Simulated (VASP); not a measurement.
A VASP calculation is set up with these files.

### POSCAR
```
Li2S
1
    0.0000000000     2.8600000000     2.8600000000
    2.8600000000     0.0000000000     2.8600000000
    2.8600000000     2.8600000000     0.0000000000
Li S
2 1
Direct
  0.2500000000   0.2500000000   0.2500000000
  0.7500000000   0.7500000000   0.7500000000
  0.0000000000   0.0000000000   0.0000000000
```

File KPOINTS:
```
Automatic mesh
0
Gamma
6 6 6
0 0 0
```

**INCAR**
```
SYSTEM = Li2S
PREC = Accurate
ENCUT = 520
EDIFF = 1E-6
NELM = 100
ALGO = Normal
LREAL = .FALSE.
LASPH = .TRUE.
ISMEAR = 2
SIGMA = 0.5
GGA = PE
LWAVE = .FALSE.
LCHARG = .FALSE.
ISIF = 2
```

POTCAR, in this order: Li_sv S (PBE.64 set). Program: vasp_std.

### Question
One choice in this input is risky. Which, and does it do harm here?

### Answer
The risk: Methfessel-Paxton smearing was used on a material with a gap. Here it does no harm: the run (PBE GGA, plane waves, VASP's PBE PAW potentials (set 64)) converges to the same energy and pressure as with the safe setting.
### OSZICAR
```
       N       E                     dE             d eps       ncg     rms          rms(c)
DAV:   1     0.439351986396E+02    0.43935E+02   -0.55842E+03   320   0.116E+03
DAV:   2    -0.586302248767E+01   -0.49798E+02   -0.48255E+02   404   0.203E+02
DAV:   3    -0.120141346550E+02   -0.61511E+01   -0.61324E+01   568   0.598E+01
DAV:   4    -0.122881132749E+02   -0.27398E+00   -0.27375E+00   470   0.140E+01
DAV:   5    -0.122965032784E+02   -0.83900E-02   -0.83884E-02   494   0.224E+00    0.384E+00
DAV:   6    -0.119959029434E+02    0.30060E+00   -0.68051E-01   348   0.373E+00    0.293E+00
DAV:   7    -0.119815386598E+02    0.14364E-01   -0.19602E-01   458   0.222E+00    0.176E+00
DAV:   8    -0.119928013661E+02   -0.11263E-01   -0.34092E-02   420   0.128E+00    0.548E-01
DAV:   9    -0.119921136327E+02    0.68773E-03   -0.22441E-03   436   0.277E-01    0.218E-01
DAV:  10    -0.119927539475E+02   -0.64031E-03   -0.14771E-03   356   0.237E-01    0.125E-01
DAV:  11    -0.119927444767E+02    0.94708E-05   -0.79327E-05   466   0.666E-02    0.356E-02
DAV:  12    -0.119927513553E+02   -0.68786E-05   -0.94064E-06   354   0.231E-02    0.501E-03
DAV:  13    -0.119927508911E+02    0.46420E-06   -0.29053E-06   456   0.105E-02
   1 F= -.11992751E+02 E0= -.11994984E+02  d E =0.893325E-02
```

The compound is Li2S in the antifluorite structure. The cell was not relaxed at this level.
